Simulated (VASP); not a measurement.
All values below come from PBE GGA with D4 dispersion, VASP's PBE PAW potentials (set 64) (plane waves; VASP).

A VASP calculation is set up with these files.

INCAR:
```
# general
SYSTEM  = Mg2Ge
PREC    = Accurate
ENCUT   = 520
LREAL   = .FALSE.
LASPH   = .TRUE.

# electronic loop
EDIFF   = 1E-7
NELM    = 100
ALGO    = Normal
LMAXMIX = 4

# smearing
ISMEAR  = 0
SIGMA   = 0.05

# functional
GGA     = PE
IVDW    = 13

# ions
ISIF    = 2

# output
LWAVE   = .FALSE.
LCHARG  = .FALSE.
```

**KPOINTS**
```
kpoints
0
gamma
 6 6 6
```

**POSCAR**
```
Mg2Ge
1
    0.0000000000     3.2354925131     3.2354925131
    3.2354925131     0.0000000000     3.2354925131
    3.2354925131     3.2354925131     0.0000000000
Mg Ge
2 1
Direct
  0.2500000000   0.2500000000   0.2500000000
  0.7500000000   0.7500000000   0.7500000000
  0.0000000000   1.0000000000   1.0000000000
```

POTCAR, in this order: Mg Ge_d (PBE.64 set). Program: vasp_std.

What VASP printed:

### OSZICAR
```
       N       E                     dE             d eps       ncg     rms          rms(c)
DAV:   1     0.811978098361E+02    0.81198E+02   -0.91170E+03   431   0.236E+03
DAV:   2     0.188957872385E+01   -0.79308E+02   -0.77086E+02   426   0.456E+02
DAV:   3    -0.848589140850E+01   -0.10375E+02   -0.10209E+02   521   0.101E+02
DAV:   4    -0.881191543255E+01   -0.32602E+00   -0.32591E+00   471   0.188E+01
DAV:   5    -0.881952731431E+01   -0.76119E-02   -0.76113E-02   535   0.316E+00    0.320E+00
DAV:   6    -0.840914616255E+01    0.41038E+00   -0.59530E-01   511   0.433E+00    0.167E+00
DAV:   7    -0.832781252613E+01    0.81334E-01   -0.29076E-01   516   0.379E+00    0.545E-01
DAV:   8    -0.832895780367E+01   -0.11453E-02   -0.20292E-02   501   0.237E+00    0.125E-01
DAV:   9    -0.832885114836E+01    0.10666E-03   -0.14107E-03   506   0.737E-01    0.253E-02
DAV:  10    -0.832887945167E+01   -0.28303E-04   -0.75533E-05   461   0.760E-02    0.120E-02
DAV:  11    -0.832888621659E+01   -0.67649E-05   -0.13981E-05   461   0.356E-02    0.271E-03
DAV:  12    -0.832888647979E+01   -0.26320E-06   -0.16277E-06   516   0.134E-02    0.143E-03
DAV:  13    -0.832888613445E+01    0.34534E-06   -0.20439E-07   445   0.499E-03    0.421E-04
DAV:  14    -0.832888607968E+01    0.54772E-07   -0.16699E-08   263   0.124E-03
   1 F= -.89321270E+01 E0= -.89321078E+01  d E =-.383860E-04
```

### OUTCAR
```
------------------------ aborting loop because EDIFF is reached ----------------------------------------
  Edisp (eV):   -0.60324
  FORCE on cell =-STRESS in cart. coord.  units (eV):
  Direction    XX          YY          ZZ          XY          YZ          ZX
  --------------------------------------------------------------------------------------
  Total      -1.18163    -1.18163    -1.18163    -0.00000    -0.00000     0.00000
  in kB     -27.94733   -27.94733   -27.94733    -0.00000    -0.00000     0.00000
  external pressure =      -27.95 kB  Pullay stress =        0.00 kB
  volume of cell :       67.74
      direct lattice vectors                 reciprocal lattice vectors
     0.000000000  3.235492513  3.235492513    -0.154535978  0.154535978  0.154535978
     3.235492513  0.000000000  3.235492513     0.154535978 -0.154535978  0.154535978
     3.235492513  3.235492513  0.000000000     0.154535978  0.154535978 -0.154535978
  FREE ENERGIE OF THE ION-ELECTRON SYSTEM (eV)
  ---------------------------------------------------
  free  energy   TOTEN  =        -8.9321270058 eV

  energy  without entropy=       -8.9320886198  energy(sigma->0) =       -8.93210781
```
(Selected blocks of OUTCAR.)

The compound is Mg2Ge in the antifluorite structure. This cell is one point of a volume scan, at 1.06 of the reference volume.
